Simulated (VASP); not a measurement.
**InAs (relaxed from the zinc blende structure, space group F-43m): computed properties**

Computed with PBEsol GGA, VASP's PBE PAW potentials (set 64) (plane waves; VASP 6.6.1).

```
Item                                                                  Result
----------------------------------  ----------------------------------------
space group                                                      F-43m (216)
cell                                 a = b = c = 6.090 Å, α = β = γ = 90.00°
volume per atom                                                28.23 Å³/atom
band gap (over mesh and band path)  none (metal, semimetal or under 0.01 eV)
density                                                           5.58 g/cm³
```

InAs has the cubic space group F-43m (No. 216), the zinc blende structure, Pearson symbol cF8. Conventional cell: a = b = c = 6.0897 Å, α = β = γ = 90.00°. In on 4a is coordinated by 4 As at 2.637 Å (tetrahedral). As on 4c has 4 In at 2.637 Å (tetrahedral). (Neighbours: up to the widest gap in distance over summed covalent radii, below 1.35, at either atom; cation-cation and far metal-metal contacts left out.)
(The calculation used a cell of 2 atoms; values per cell refer to that cell.)

Unless said otherwise, spin-orbit coupling is left out, though it shifts the bands of the heavy elements here.

The structure was generated: InAs was put into the zinc blende type (F-43m), which is its known phase at ambient pressure. Real InAs is a narrow-gap semiconductor; the missing gap is PBEsol's underestimate. It was relaxed first. Symmetry was kept, so distortions that lower it aren't found.
